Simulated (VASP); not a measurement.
# CH₂, hyperfine tensors: which settings are enough?

CH₂, molecule in box, 3 atoms in the cell. R2SCAN, hyperfine tensors; PAW potentials C, H (PBE set). VASP 6.6.1.

Wanted: isotropic part with core within 2 %; largest dipolar value within 2 %.

POSCAR:
```
H2C
1.0
   11.0000000000      0.0000000000      0.0000000000
    0.0000000000      9.0000000000      0.0000000000
    0.0000000000      0.0000000000      8.0000000000
C H
1 2
Direct
    0.5000000000      0.5000000000      0.5000000000
    0.4025101285      0.4936362708      0.5000000000
    0.5974898715      0.5063637292      0.5000000000
```

The series start from ENCUT (eV): 600; EDIFF (eV): 1e-7; PREC: Accurate; LREAL: no; ALGO: Normal. Each series keeps the choices made before it, and each single choice may use up half of a tolerance.

## ENCUT (eV)

| ENCUT (eV) | Isotropic part with core, largest deviation against the largest value | Largest dipolar value, largest deviation against the largest value | SCF iterations | Time (s) |
|---|---|---|---|---|
| 400 | 1.6 % | 1.4 % | 57 | 130 |
| 500 | 0.38 % | 0.23 % | 44 | 151 |
| 600 | 0.26 % | 0.41 % | 52 | 198 |
| 700 | 0.15 % | 0.22 % | 35 | 182 |
| 800 | 0.16 % | 0.11 % | 54 | 365 |
| 1000 (reference) | 0 % | 0 % | 61 | 569 |

Chosen: 500, the loosest value from which every tighter one stays within half of the tolerance.

## EDIFF (eV)

| EDIFF (eV) | Isotropic part with core, largest deviation against the largest value | Largest dipolar value, largest deviation against the largest value | SCF iterations | Time (s) |
|---|---|---|---|---|
| 0.0001 | 0.41 % | 0.55 % | 21 | 84 |
| 1e-5 | 0.0042 % | 0.0046 % | 40 | 146 |
| 1e-6 | 0.003 % | 0.0011 % | 42 | 130 |
| 1e-7 | 0.0024 % | 0 % | 44 | 151 |
| 1e-8 (reference) | 0 % | 0 % | 50 | 189 |

Chosen: 0.0001.

## PREC

| PREC | Isotropic part with core, largest deviation against the largest value | Largest dipolar value, largest deviation against the largest value | SCF iterations | Time (s) |
|---|---|---|---|---|
| Accurate | 0 % | 0 % | 21 | 84 |
| Normal | 0.84 % | 0.17 % | 23 | 38 |

Chosen: Normal, the fastest of those that stay within half of the tolerance.

## LREAL

| LREAL | Isotropic part with core, largest deviation against the largest value | Largest dipolar value, largest deviation against the largest value | SCF iterations | Time (s) |
|---|---|---|---|---|
| no | 0 % | 0 % | 23 | 38 |
| Auto | 0.026 % | 0.017 % | 22 | 37 |

Chosen: no; no other choice that stays within half of the tolerance saves 30 % of the time.

## ALGO

| ALGO | Isotropic part with core, largest deviation against the largest value | Largest dipolar value, largest deviation against the largest value | SCF iterations | Time (s) |
|---|---|---|---|---|
| Normal | 0 % | 0 % | 23 | 38 |
| All | 0.4 % | 0.61 % | 14 | 40 |

Chosen: Normal.

## All choices together

| Input | Isotropic part with core, largest deviation against the largest value | Largest dipolar value, largest deviation against the largest value | Time (s) |
|---|---|---|---|
| defaults (naive) | 6.9 % | 0.5 % | 24 |
| chosen settings | 1.1 % | 0.22 % | 38 |
| reference settings throughout | 0 % | 0 % | 570 |

The tolerance is met.

Values of the reference run: Isotropic part with core: 165.658, -101.099, -101.099 MHz, contact term with the core part added; Largest dipolar value: -87.257, 38.972, 38.972 MHz, largest principal value of the dipolar part.

## The input

INCAR:
```
  ALGO = Normal
  EDIFF = 1E-4
  ENCUT = 500
  ISMEAR = 0
  ISPIN = 2
  LASPH = True
  LCHARG = False
  LHYPERFINE = True
  LMIXTAU = True
  LORBIT = 11
  LREAL = False
  LWAVE = False
  MAGMOM = 0.667 0.667 0.667
  METAGGA = R2SCAN
  NELM = 120
  NGYROMAG = 10.7084 42.5775
  NUPDOWN = 2
  PREC = Normal
  SIGMA = 0.01
```

KPOINTS:
```
k-points
0
Gamma
  1 1 1
```

Commands:
```
cat potpaw_PBE.64/C/POTCAR potpaw_PBE.64/H/POTCAR > POTCAR
mpirun -np 4 vasp_gam > vasp.out
```

The chosen input took VASP 6.6.1 38 s on 4 cores (Intel Xeon Platinum 8259CL @ 2.50GHz (Skylake/Cascade Lake)), a shared host.

## An input that fails: gyromagnetic ratios left out

It runs to its end, but against the starting run it is off by 91 % in the isotropic part with core, 91 % in the largest dipolar value.

Changed tags against the starting input:
```
- NGYROMAG = 10.7084 42.5775
```
